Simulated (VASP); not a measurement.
Computed with HSE06 screened hybrid, VASP's PBE PAW potentials (set 64) (plane waves; VASP 6.6.1).

Input for VASP

KPOINTS:
```
K-points
0
gamma
1 1 1
0 0 0
```

**INCAR**
```
ALGO=Normal
SYSTEM=C62Si
AEXX=0.25
LASPH=.True.   # aspherical one-centre terms
EDIFF=1E-5
LREAL=Auto   # projection in real space or not
LWAVE=.False.
PRECFOCK=Fast
ISYM=0
HFSCREEN=0.2   # 1/Angstrom
PREC=Normal
ISMEAR=0   # Gaussian
SIGMA=0.05
NELM=50
GGA=PE
LHFCALC=.True.
ENCUT=400   # plane-wave cut-off (eV)
LCHARG=.False.
NELMIN=4
ISIF=0
```

**POSCAR**
```
C62Si
1
    7.1465551589     0.0000000000     0.0000000000
    0.0000000000     7.1465551589     0.0000000000
    0.0000000000     0.0000000000     7.1465551589
C Si
62 1
Direct
  0.4983543575   0.0000702127   0.0006179189
  0.6208783256   0.1299246972   0.1306324742
  0.7471277682   0.2524489628   0.0041446749
  0.8696682039   0.3787870299   0.1306442847
  0.7470673317   0.0035696140   0.2531782789
  0.8696308976   0.1299545381   0.3795847614
  0.9986284954   0.0009192275   0.0015408937
  0.1213140674   0.1263323571   0.1271089280
  0.2465254440   0.2488704309   0.9992294992
  0.3693141198   0.3746981612   0.1230026105
  0.4994424972   0.5001193889   0.9997757369
  0.6249525774   0.6303879798   0.1229154654
  0.7506227350   0.7530332991   0.9991906568
  0.8733010680   0.8782988798   0.1271045413
  0.2466275568   0.9986504970   0.2495325584
  0.3694204218   0.1224565016   0.3754975816
  0.4843921426   0.2483692678   0.2486408028
  0.7508743532   0.5151438667   0.2488151894
  0.8771837529   0.6302217189   0.3754869363
  0.4995038945   0.9992405909   0.5007822385
  0.6250178307   0.1221889997   0.6311754398
  0.7505325121   0.2488502045   0.5157029152
  0.8773313153   0.3746528583   0.6311429198
  0.7505248020   0.9985751376   0.7535514978
  0.8733023877   0.1262991589   0.8790009733
  0.9994128968   0.5011072019   0.0006600738
  0.1225961782   0.6266416374   0.1234992814
  0.2501680269   0.7493804059   0.9979809337
  0.3729685216   0.8770542874   0.1234621418
  0.9959336389   0.2525133790   0.2531972233
  0.1231790539   0.3756281106   0.3762652805
  0.2461190935   0.5010146399   0.2458652455
  0.3729894569   0.6267510698   0.3612412146
  0.4985083238   0.7534888869   0.2458047636
  0.6239571818   0.8764750643   0.3762368346
  0.9993459665   0.0001615282   0.5015590355
  0.1226336718   0.1227872017   0.6274094629
  0.2462907525   0.2454584525   0.5014961339
  0.3726817410   0.3604898700   0.6281326079
  0.6391211849   0.6272379283   0.6282875954
  0.7540818183   0.7532519011   0.5014838436
  0.8768626737   0.8769835048   0.6274714806
  0.2501750482   0.9973500930   0.7499125790
  0.3728513949   0.1226416101   0.8777941320
  0.4985256437   0.2452487768   0.7541082937
  0.6240172880   0.3755527231   0.8772716949
  0.7541848017   0.5009596994   0.7540271627
  0.8769468176   0.6267947551   0.8777741449
  0.0008817076   0.7528738229   0.2495670902
  0.1242237401   0.8754095340   0.3754630841
  0.0002553613   0.5000567887   0.5007808009
  0.1275661390   0.6230868788   0.6237928222
  0.2539089873   0.7456299276   0.4974060145
  0.3764556041   0.8720423744   0.6238158140
  0.0009092450   0.2490126559   0.7534995242
  0.1241206409   0.3745676925   0.8763033993
  0.2538670631   0.4968191007   0.7463323213
  0.3763988624   0.6231635093   0.8728328767
  0.5026535765   0.7456651543   0.7463225199
  0.6250861455   0.8755476742   0.8763067671
  0.0021908307   0.7493355089   0.7499137902
  0.1248093797   0.8747946726   0.8754926246
  0.5617256832   0.4378813972   0.4385246132
```

POTCAR, in this order: C Si (PBE.64 set). Program: vasp_gam. Read from the step before: WAVECAR.

The supercell is sampled at Γ alone, which is coarse: total energies, forces, pressure and levels can be off, energies of defects by several tenths of an eV.

What does the run give for the energy per atom (σ→0), largest force?

| Quantity | Value |
|---|---|
| energy per atom (σ→0) | -10.336 eV/atom |
| largest force | 0.04540 Ry/bohr |

### OSZICAR
```
...
DAV:   4    -0.651171858335E+03    0.33896E-02   -0.40968E-02   368   0.531E-01    0.103E+00
DAV:   5    -0.651168592118E+03    0.32662E-02   -0.32108E-03   346   0.170E-01    0.590E-01
DAV:   6    -0.651167609298E+03    0.98282E-03   -0.18772E-03   360   0.115E-01    0.323E-01
DAV:   7    -0.651167374251E+03    0.23505E-03   -0.30082E-04   346   0.466E-02    0.183E-01
DAV:   8    -0.651167291721E+03    0.82530E-04   -0.65961E-05   354   0.238E-02    0.103E-01
DAV:   9    -0.651167269572E+03    0.22149E-04   -0.29960E-05   264   0.151E-02    0.566E-02
DAV:  10    -0.651167264281E+03    0.52906E-05   -0.13388E-05   210   0.960E-03
   1 F= -.65116726E+03 E0= -.65116726E+03  d E =-.209423E-08
```

The cell is a supercell with a defect, built from C (diamond): Si_C-vac_C. The cell's shape comes from a PBE relaxation. The run is not spin-polarised, so it gives a closed-shell state. The ground state of this neutral silicon-vacancy centre is a spin triplet, so the energy and forces here are those of a higher state.
